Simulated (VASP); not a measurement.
A convergence study with VASP on Be (hcp): a few settings are varied, all else stays as given below, so the limit is that of these other settings. The cell's lengths are 1 % over those of the tabulated start and one atom is moved, so it is off equilibrium.

```
Be
1.0
    1.15645    -2.00303     0.00000
    1.15645     2.00303     0.00000
    0.00000     0.00000     3.61580
Be
2
Direct
  0.33333   0.66667   0.25000
  0.69287   0.35953   0.75000
```

Computed with PBE GGA, VASP's PBE PAW potentials (set 64) (plane waves; VASP). The last row used: 550 eV cut-off, 15×15×8 Γ-centred mesh, first-order Methfessel-Paxton smearing of 0.10 eV, potentials Be.

| setting | pressure (GPa) | electronic steps |
|---|---|---|
| ALGO = Normal, EDIFF = 1E-2 | -6.20 | 8 |
| ALGO = Normal, EDIFF = 1E-3 | -6.23 | 8 |
| ALGO = Normal, EDIFF = 1E-4 | -6.23 | 8 |
| ALGO = Normal, EDIFF = 1E-5 | -6.21 | 9 |
| ALGO = Normal, EDIFF = 1E-6 | -6.21 | 9 |
| ALGO = Normal, EDIFF = 1E-7 | -6.22 | 12 |
| ALGO = Normal, EDIFF = 1E-8 | -6.22 | 12 |
| ALGO = Normal, EDIFF = 1E-9 | -6.22 | 14 |
| ALGO = Fast, EDIFF = 1E-2 | -6.19 | 8 |
| ALGO = Fast, EDIFF = 1E-3 | -6.19 | 8 |
| ALGO = Fast, EDIFF = 1E-4 | -6.19 | 8 |
| ALGO = Fast, EDIFF = 1E-5 | -6.21 | 9 |
| ALGO = Fast, EDIFF = 1E-6 | -6.22 | 11 |
| ALGO = Fast, EDIFF = 1E-7 | -6.22 | 12 |
| ALGO = Fast, EDIFF = 1E-8 | -6.22 | 13 |
| ALGO = Fast, EDIFF = 1E-9 | -6.22 | 15 |

Left out are rungs that failed or repeat a setting and relaxations that didn't move; long series are thinned to 24 rows.

The compound is Be in the hcp structure. The cell was not relaxed at this level, it is distorted from the ideal structure.
